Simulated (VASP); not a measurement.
Input:

```xyz
2
Lattice="1.4624 -2.5330 0.0000 1.4624 2.5330 0.0000 0.0000 0.0000 2.8484" Properties=species:S:1:pos:R:3 pbc="T T T"
W      0.0000     0.0000     0.0000
C      1.4624     0.8443     1.4242
```

Level of theory: PBE GGA, VASP's PBE PAW potentials (set 64) (plane waves; VASP). Run with 600 eV cut-off, 18×18×16 Γ-centred mesh, first-order Methfessel-Paxton smearing of 0.10 eV, potentials W_sv C.

Each row applies one change to this cell, which was relaxed at other settings and keeps the small stress of the first row; at a fixed cut-off the stress holds a Pulay part, so it need not integrate to ΔE exactly. Stress is in GPa, positive when the cell is compressed.

```
change                      ΔE (meV/atom)     σxx     σyy     σzz  largest shear component, with its sign (GPa)  largest force (eV/Å)
--------------------------  -------------  ------  ------  ------  --------------------------------------------  --------------------
none                                  0.0   -0.22   -0.22    0.52                                          0.00                 0.000
isotropic strain of +0.5 %            2.6   -5.51   -5.51   -5.70                                          0.00                 0.000
isotropic strain of -0.5 %              ?       ?       ?       ?                                             ?                     ?
isotropic strain of +1.0 %           10.7  -10.44  -10.44  -11.51                                          0.00                 0.000
isotropic strain of -1.0 %              ?       ?       ?       ?                                             ?                     ?
isotropic strain of +1.5 %           24.0  -15.03  -15.03  -16.92                                          0.00                 0.000
isotropic strain of -1.5 %           27.7   18.08   18.08   21.87                                          0.00                 0.000
isotropic strain of +2.0 %           42.2  -19.29  -19.29  -21.97                                          0.00                 0.000
isotropic strain of -2.0 %           49.7   25.05   25.05   29.97                                          0.00                 0.000
isotropic strain of +2.5 %           65.1  -23.24  -23.24  -26.67                                          0.00                 0.000
isotropic strain of -2.5 %           78.8   32.51   32.51   38.64                                          0.00                 0.000
isotropic strain of +3.0 %           92.4  -26.91  -26.91  -31.04                                          0.00                 0.000
isotropic strain of -3.0 %          115.1   40.48   40.48   47.88                                          0.00                 0.000
```

Q: Fill in the missing entries.

A: 
- isotropic strain of -0.5 %, ΔE (meV/atom): 3.1
- isotropic strain of -0.5 %, σxx: 5.47
- isotropic strain of -0.5 %, σyy: 5.47
- isotropic strain of -0.5 %, σzz: 7.17
- isotropic strain of -0.5 %, largest shear component, with its sign (GPa): 0.00
- isotropic strain of -0.5 %, largest force (eV/Å): 0.000
- isotropic strain of -1.0 %, ΔE (meV/atom): 12.2
- isotropic strain of -1.0 %, σxx: 11.56
- isotropic strain of -1.0 %, σyy: 11.56
- isotropic strain of -1.0 %, σzz: 14.27
- isotropic strain of -1.0 %, largest shear component, with its sign (GPa): 0.00
- isotropic strain of -1.0 %, largest force (eV/Å): 0.000

Failed runs are left out, and for metals the shear rows, which the mesh's noise covers.

The compound is WC in the wc structure.
